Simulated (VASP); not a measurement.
All values below come from PBEsol GGA, VASP's PBE PAW potentials (set 64) (plane waves; VASP 6.6.1).

VASP ran on this input.

INCAR:
```
! general
SYSTEM   =  Se
PREC     =  Accurate
ENCUT    =  500   ! plane-wave cut-off (eV)
LREAL    =  .False.
LASPH    =  .True.   ! aspherical one-centre terms

! electronic loop
EDIFF    =  1E-6   ! SCF stop (eV)
NELM     =  100   ! most electronic steps
ALGO     =  Normal   ! blocked Davidson
LMAXMIX  =  4   ! l cut-off of mixed one-centre charges

! smearing
ISMEAR   =  1   ! Methfessel-Paxton
SIGMA    =  0.1   ! width (eV)

! functional
GGA      =  PS

! ions
IBRION   =  2   ! conjugate gradients
NSW      =  40
ISIF     =  3
EDIFFG   =  -0.02
PSTRESS  =  300   ! kbar

! output
LWAVE    =  .False.
LCHARG   =  .False.
```

### KPOINTS
```
Automatic mesh
0
G
11 11 6
```

File POSCAR:
```
Se
1.0
  1.6039869758  -2.7781860711   0.0000000000
  1.6039869758   2.7781860711   0.0000000000
  0.0000000000   0.0000000000   5.5061956209
Se
3
Direct
  0.0000000004   0.3292856970   0.6666670000
  0.6707143026   0.6707143026   0.0000000000
  0.3292856970   0.0000000004   0.3333330000
```

POTCAR, in this order: Se (PBE.64 set). Program: vasp_std.

What VASP printed:

OUTCAR:
```
 ion  position               nearest neighbor table
   1  0.000  0.329  0.667-   2 2.59   3 2.59   2 2.62   2 2.62   3 2.62   3 2.62
   2  0.671  0.671  0.000-   3 2.59   1 2.59   1 2.62   3 2.62   3 2.62   1 2.62
   3  0.329  0.000  0.333-   2 2.59   1 2.59   2 2.62   2 2.62   1 2.62   1 2.62
  LATTYP: Found a hexagonal cell.
 ALAT       =     3.2079732019
 C/A-ratio  =     1.7164094817
 Subroutine PRICEL returns:
 Original cell was already a primitive cell.
 Subroutine GETGRP returns: Found  6 space group operations
The static configuration has the point symmetry C_2 .
 The point group associated with its full space group is D_3 .
The dynamic configuration has the point symmetry C_2 .
 Subroutine INISYM returns: Found  6 space group operations
 Subroutine IBZKPT returns following result:
 Found     84 irreducible k-points:

 Following reciprocal coordinates:
            Coordinates               Weight
  0.000000  0.000000  0.000000      1.000000
  0.090909  0.000000  0.000000      6.000000
  0.181818 -0.000000  0.000000      6.000000
  0.272727 -0.000000  0.000000      6.000000
  0.363636 -0.000000  0.000000      6.000000
  0.454545 -0.000000  0.000000      6.000000
  0.090909  0.090909  0.000000      6.000000
  0.181818  0.090909  0.000000     12.000000
  0.272727  0.090909  0.000000     12.000000
  0.363636  0.090909  0.000000     12.000000
  0.454545  0.090909  0.000000      6.000000
  0.181818  0.181818  0.000000      6.000000
  0.272727  0.181818  0.000000     12.000000
  0.363636  0.181818  0.000000     12.000000
  0.272727  0.272727  0.000000      6.000000
  0.363636  0.272727  0.000000      6.000000
  0.000000  0.000000  0.166667      2.000000
  0.090909  0.000000  0.166667      6.000000
  0.000000  0.090909  0.166667      6.000000
  0.181818 -0.000000  0.166667      6.000000
 -0.000000  0.181818  0.166667      6.000000
  0.272727 -0.000000  0.166667      6.000000
 -0.000000  0.272727  0.166667      6.000000
  0.363636 -0.000000  0.166667      6.000000
 -0.000000  0.363636  0.166667      6.000000
  0.454545 -0.000000  0.166667      6.000000
 -0.000000  0.454545  0.166667      6.000000
  0.090909  0.090909  0.166667     12.000000
  0.181818  0.090909  0.166667     12.000000
 -0.090909  0.272727  0.166667     12.000000
  0.272727  0.090909  0.166667     12.000000
 -0.090909  0.363636  0.166667     12.000000
  0.363636  0.090909  0.166667     12.000000
 -0.090909  0.454545  0.166667     12.000000
  0.454545  0.090909  0.166667     12.000000
  0.181818  0.181818  0.166667     12.000000
  0.272727  0.181818  0.166667     12.000000
 -0.181818  0.454545  0.166667     12.000000
  0.363636  0.181818  0.166667     12.000000
 -0.181818 -0.454545  0.166667     12.000000
   k-points           NKPTS =     84   k-points in BZ     NKDIM =     84   number of bands    NBANDS=     13
   number of dos      NEDOS =    301   number of ions     NIONS =      3
   total plane-waves  NPLWV =  23040
   dimension x,y,z NGX =    24 NGY =   24 NGZ =   40
   dimension x,y,z NGXF=    48 NGYF=   48 NGZF=   80
   ions per type =               3
   PREC   = accura    normal or accurate (medium, high low for compatibility)
   ISTART =      0    job   : 0-new  1-cont  2-samecut
   ICHARG =      2    charge: 1-file 2-atom 10-const
   ISPIN  =      1    spin polarized calculation?
   LNONCOLLINEAR =      F non collinear calculations
   LSORBIT =      F    spin-orbit coupling
   INIWAV =      1    electr: 0-lowe 1-rand  2-diag
   ENCUT  =  500.0 eV  36.75 Ry    6.06 a.u.   5.85  5.85 10.04*2*pi/ulx,y,z
   NELM   =    100;   NELMIN=  2; NELMDL= -5     # of ELM steps
   EDIFF  = 0.1E-05   stopping-criterion for ELM
...
```

### OSZICAR
```
...
DAV:   1    -0.995489268548E+01   -0.35666E-01   -0.26422E-02  2224   0.104E+00    0.137E-01
DAV:   2    -0.995444074682E+01    0.45194E-03   -0.81366E-04  2349   0.212E-01    0.741E-02
DAV:   3    -0.995424416164E+01    0.19659E-03   -0.48951E-04  2304   0.136E-01    0.203E-02
DAV:   4    -0.995424514567E+01   -0.98403E-06   -0.71342E-06  2529   0.208E-02
   2 F= -.73074666E+00 E0= -.73032956E+00  d E =-.228167E-03
       N       E                     dE             d eps       ncg     rms          rms(c)
DAV:   1    -0.994871714582E+01    0.55270E-02   -0.69289E-04  2239   0.170E-01    0.220E-02
DAV:   2    -0.994870597852E+01    0.11167E-04   -0.21117E-05  2344   0.341E-02    0.118E-02
DAV:   3    -0.994870158456E+01    0.43940E-05   -0.12159E-05  2269   0.214E-02    0.304E-03
DAV:   4    -0.994870162490E+01   -0.40332E-07   -0.16590E-07  1207   0.327E-03
   3 F= -.73075660E+00 E0= -.73035144E+00  d E =-.238105E-03
       N       E                     dE             d eps       ncg     rms          rms(c)
DAV:   1    -0.995175859718E+01   -0.30570E-02   -0.50845E-03  2214   0.459E-01    0.412E-02
DAV:   2    -0.995174772472E+01    0.10872E-04   -0.16845E-04  2424   0.935E-02    0.193E-02
DAV:   3    -0.995173663257E+01    0.11092E-04   -0.13379E-05  2534   0.238E-02    0.619E-03
DAV:   4    -0.995173591241E+01    0.72017E-06   -0.18980E-06  1352   0.952E-03
   4 F= -.73097851E+00 E0= -.73052972E+00  d E =-.221907E-03
       N       E                     dE             d eps       ncg     rms          rms(c)
DAV:   1    -0.996101703441E+01   -0.92804E-02   -0.45741E-02  2199   0.137E+00    0.127E-01
DAV:   2    -0.996092036455E+01    0.96670E-04   -0.15161E-03  2444   0.280E-01    0.580E-02
DAV:   3    -0.996082170160E+01    0.98663E-04   -0.11892E-04  2499   0.711E-02    0.188E-02
DAV:   4    -0.996081566072E+01    0.60409E-05   -0.18413E-05  2459   0.285E-02    0.698E-03
DAV:   5    -0.996081570693E+01   -0.46212E-07   -0.75245E-07  1222   0.612E-03
   5 F= -.73171236E+00 E0= -.73121913E+00  d E =-.955760E-03
       N       E                     dE             d eps       ncg     rms          rms(c)
DAV:   1    -0.998028402096E+01   -0.19468E-01   -0.18287E-01  2204   0.275E+00    0.269E-01
DAV:   2    -0.997990500215E+01    0.37902E-03   -0.61099E-03  2419   0.562E-01    0.119E-01
DAV:   3    -0.997951309800E+01    0.39190E-03   -0.47287E-04  2529   0.142E-01    0.387E-02
DAV:   4    -0.997948930047E+01    0.23798E-04   -0.73201E-05  2449   0.570E-02    0.140E-02
DAV:   5    -0.997948969939E+01   -0.39892E-06   -0.31838E-06  2211   0.123E-02
   6 F= -.73410680E+00 E0= -.73362317E+00  d E =-.335020E-02
       N       E                     dE             d eps       ncg     rms          rms(c)
DAV:   1    -0.100219917577E+02   -0.42502E-01   -0.73202E-01  2194   0.548E+00    0.530E-01
DAV:   2    -0.100208721465E+02    0.11196E-02   -0.24812E-02  2474   0.113E+00    0.227E-01
DAV:   3    -0.100194576682E+02    0.14145E-02   -0.16465E-03  2459   0.266E-01    0.783E-02
DAV:   4    -0.100193521551E+02    0.10551E-03   -0.30200E-04  2469   0.116E-01    0.268E-02
DAV:   5    -0.100193541437E+02   -0.19887E-05   -0.12892E-05  2289   0.249E-02    0.351E-03
DAV:   6    -0.100193541640E+02   -0.20262E-07   -0.24829E-07  1337   0.355E-03
   7 F= -.74307779E+00 E0= -.74325210E+00  d E =-.123212E-01
       N       E                     dE             d eps       ncg     rms          rms(c)
DAV:   1    -0.100772438585E+02   -0.57890E-01   -0.29472E+00  2184   0.110E+01    0.106E+00
DAV:   2    -0.100747559220E+02    0.24879E-02   -0.10134E-01  2469   0.228E+00    0.445E-01
DAV:   3    -0.100697627786E+02    0.49931E-02   -0.54910E-03  2484   0.491E-01    0.162E-01
DAV:   4    -0.100692916269E+02    0.47115E-03   -0.12597E-03  2514   0.237E-01    0.498E-02
DAV:   5    -0.100693010671E+02   -0.94402E-05   -0.50644E-05  2309   0.501E-02    0.690E-03
DAV:   6    -0.100693011146E+02   -0.47539E-07   -0.71116E-07  1805   0.626E-03
   8 F= -.73803060E+00 E0= -.73815358E+00  d E =-.727400E-02
       N       E                     dE             d eps       ncg     rms          rms(c)
DAV:   1    -0.100478626305E+02    0.21438E-01   -0.10479E+00  2204   0.650E+00    0.602E-01
DAV:   2    -0.100470179119E+02    0.84472E-03   -0.36397E-02  2444   0.136E+00    0.265E-01
DAV:   3    -0.100453161138E+02    0.17018E-02   -0.18648E-03  2524   0.289E-01    0.929E-02
DAV:   4    -0.100451832289E+02    0.13288E-03   -0.37766E-04  2469   0.132E-01    0.281E-02
DAV:   5    -0.100451866675E+02   -0.34386E-05   -0.16454E-05  2334   0.282E-02    0.393E-03
DAV:   6    -0.100451865271E+02    0.14033E-06   -0.26439E-07  1362   0.382E-03
   9 F= -.74530083E+00 E0= -.74568078E+00  d E =-.145442E-01
       N       E                     dE             d eps       ncg     rms          rms(c)
DAV:   1    -0.100412413804E+02    0.39453E-02   -0.16019E-02  2209   0.809E-01    0.760E-02
DAV:   2    -0.100412248892E+02    0.16491E-04   -0.55165E-04  2459   0.168E-01    0.330E-02
DAV:   3    -0.100411972695E+02    0.27620E-04   -0.30560E-05  2519   0.367E-02    0.116E-02
DAV:   4    -0.100411951285E+02    0.21410E-05   -0.62265E-06  2439   0.168E-02    0.363E-03
DAV:   5    -0.100411952280E+02   -0.99491E-07   -0.25822E-07  1197   0.361E-03
  10 F= -.74544204E+00 E0= -.74587816E+00  d E =-.146854E-01
       N       E                     dE             d eps       ncg     rms          rms(c)
DAV:   1    -0.100622978710E+02   -0.21103E-01   -0.26776E-02  2209   0.104E+00    0.100E-01
DAV:   2    -0.100620967862E+02    0.20108E-03   -0.82133E-04  2364   0.208E-01    0.526E-02
DAV:   3    -0.100619863729E+02    0.11041E-03   -0.21282E-04  2434   0.908E-02    0.131E-02
DAV:   4    -0.100619858773E+02    0.49561E-06   -0.61929E-06  2524   0.176E-02
  11 F= -.74551585E+00 E0= -.74589307E+00  d E =-.738133E-04
       N       E                     dE             d eps       ncg     rms          rms(c)
DAV:   1    -0.100552368053E+02    0.67496E-02   -0.28985E-03  2209   0.341E-01    0.329E-02
DAV:   2    -0.100552154155E+02    0.21390E-04   -0.89319E-05  2374   0.685E-02    0.172E-02
DAV:   3    -0.100552043342E+02    0.11081E-04   -0.22398E-05  2414   0.295E-02    0.426E-03
DAV:   4    -0.100552043717E+02   -0.37532E-07   -0.62194E-07  1247   0.577E-03
  12 F= -.74553825E+00 E0= -.74594313E+00  d E =-.962154E-04
       N       E                     dE             d eps       ncg     rms          rms(c)
DAV:   1    -0.100611165887E+02   -0.59123E-02   -0.15087E-03  2249   0.256E-01    0.340E-02
DAV:   2    -0.100611117852E+02    0.48035E-05   -0.50680E-05  2494   0.521E-02    0.166E-02
DAV:   3    -0.100611070486E+02    0.47366E-05   -0.62655E-06  2379   0.165E-02    0.399E-03
DAV:   4    -0.100611068772E+02    0.17145E-06   -0.28580E-07  1162   0.389E-03
  13 F= -.74565406E+00 E0= -.74608172E+00  d E =-.115805E-03
       N       E                     dE             d eps       ncg     rms          rms(c)
DAV:   1    -0.100703501207E+02   -0.92431E-02   -0.37722E-03  2249   0.404E-01    0.537E-02
DAV:   2    -0.100703386428E+02    0.11478E-04   -0.12617E-04  2494   0.822E-02    0.262E-02
DAV:   3    -0.100703274763E+02    0.11166E-04   -0.15594E-05  2419   0.261E-02    0.633E-03
DAV:   4    -0.100703271584E+02    0.31796E-06   -0.72378E-07  1192   0.618E-03
  14 F= -.74572222E+00 E0= -.74617659E+00  d E =-.183963E-03
       N       E                     dE             d eps       ncg     rms          rms(c)
DAV:   1    -0.100704794078E+02   -0.15193E-03   -0.17631E-04  2334   0.862E-02    0.516E-03
DAV:   2    -0.100704800167E+02   -0.60891E-06   -0.77743E-06  2644   0.194E-02
  15 F= -.74573852E+00 E0= -.74619336E+00  d E =-.163062E-04
```

### OUTCAR
```
------------------------ aborting loop because EDIFF is reached ----------------------------------------
  FORCE on cell =-STRESS in cart. coord.  units (eV):
  Direction    XX          YY          ZZ          XY          YZ          ZX
  --------------------------------------------------------------------------------------
  Total        9.3323600      9.3323055      9.2920330     -0.0000000      0.0000000      0.0000000
  in kB      300.2451059    300.2433535    298.9476875     -0.0000000      0.0000000      0.0000000
  external PRESSURE =      -0.1879510 kB  Pullay stress =     300.0000000 kB
  volume of cell :       49.80
      direct lattice vectors                 reciprocal lattice vectors
     1.639183886 -2.839141488 -0.000000000     0.305029841 -0.176109575 -0.000000000
     1.639183886  2.839141488  0.000000000     0.305029841  0.176109575  0.000000000
     0.000000000 -0.000000000  5.350340490     0.000000000 -0.000000000  0.186903993
 POSITION                                       TOTAL-FORCE (eV/Angst)
 -----------------------------------------------------------------------------------
      0.55182      0.95579      3.56690        -0.009806     -0.016985     -0.000000
      2.17472     -0.00000     -0.00000         0.019613      0.000000     -0.000000
      0.55182     -0.95579      1.78345        -0.009806      0.016985      0.000000
 -----------------------------------------------------------------------------------
    total drift:                               -0.000188     -0.000386      0.000012
  FREE ENERGIE OF THE ION-ELECTRON SYSTEM (eV)
  ---------------------------------------------------
  free  energy   TOTEN  =       -10.0704800167 eV

  energy  without entropy=      -10.0718445383  energy(sigma->0) =      -10.07093486
  enthalpy is  TOTEN    =        -0.7457385231 eV   P V=        9.3247414936

 reached required accuracy - stopping structural energy minimisation
```
(Selected blocks of OUTCAR.)

CONTCAR:
```
Se
   1.00000000000000
     1.6391838856117278   -2.8391414875885435   -0.0000000000000003
     1.6391838856117278    2.8391414875885435    0.0000000000000003
     0.0000000000000001   -0.0000000000000004    5.3503404897602094
  Se
     3
Direct
     0.0000000002479366    0.3366459178464961    0.6666669999999968
     0.6633540819055673    0.6633540819055673    0.0000000000000000
     0.3366459178464961    0.0000000002479366    0.3333330000000032
```

The chains of trigonal selenium have all but merged at this pressure: in the starting cell each atom has two neighbours at 2.59 Å and four at 2.62 Å.

The compound is Se in the trig structure. This run relaxes it under an external pressure of 30 GPa, where this ambient-pressure phase is no longer the stable one, so the cell is hypothetical. Symmetry was kept, so distortions that lower it aren't found.
